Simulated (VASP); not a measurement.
Here is a VASP 6.6.1 calculation.

INCAR

```
SYSTEM = Cd3HgO4
ALGO = Normal
EDIFF = 1E-6
ENCUT = 520
GGA = PE
ISIF = 2
ISMEAR = 0
LASPH = .TRUE.
LCHARG = .FALSE.
LREAL = .FALSE.
LWAVE = .FALSE.
NBANDS = 46
NELM = 60
PREC = Accurate
SIGMA = 0.2
```

The input KPOINTS:

```
k-points
0
G
  4 4 4
  0 0 0
```

The input POSCAR:

```
Cd3HgO4
1.0
    4.8096048785      0.0048178750     -0.0022523974
    0.0048190110      4.8097100375     -0.0005828388
   -0.0022197229     -0.0005760003      4.8057226317
Cd Hg O
3 1 4
Direct
    0.5000377213     -0.0000122258      0.5000072008
    0.5000091754      0.4999638910     -0.0000265331
    0.0000260881      0.4999801053      0.5000010269
    0.0000493649     -0.0000155345      0.0000078504
   -0.0000451241      0.5000310609     -0.0000165129
    0.4999748170      0.5000122688      0.4999434390
   -0.0000421645      0.0000540642      0.5000631706
    0.4999901218     -0.0000136299      0.0000203584
```

Potentials or basis: VASP PAW PBE potentials, release 64 (Cd, Hg, O).

Run with:

```bash
$ cat potpaw_PBE.64/Cd/POTCAR potpaw_PBE.64/Hg/POTCAR potpaw_PBE.64/O/POTCAR > POTCAR
$ mpirun -np 1 vasp_std > vasp.out
```

**Question.** Estimate the pressure.

**Answer.** 1.2 GPa.

**Question.** What does it give for the band gap on the k mesh?

**Answer.** Zero (bands 36 and 37 overlap by 1.80 eV).

Forces on the atoms (eV/Å):
```
Cd  -0.001  0.000  0.000
Cd   0.000  0.001  0.000
Cd  -0.001  0.001  0.000
Hg  -0.001  0.001  0.001
O    0.001 -0.001  0.000
O    0.000  0.000  0.001
O    0.001 -0.001 -0.002
O    0.001  0.000  0.000
```

Caveat: spin-orbit coupling is left out, which moves the levels of the heavy elements.

Time and hardware: the PBE single point behind this (8 atoms in its input) took 78 s on one MPI rank of Intel Xeon 6975P-C (Granite Rapids). The host was shared, so the time is rough.
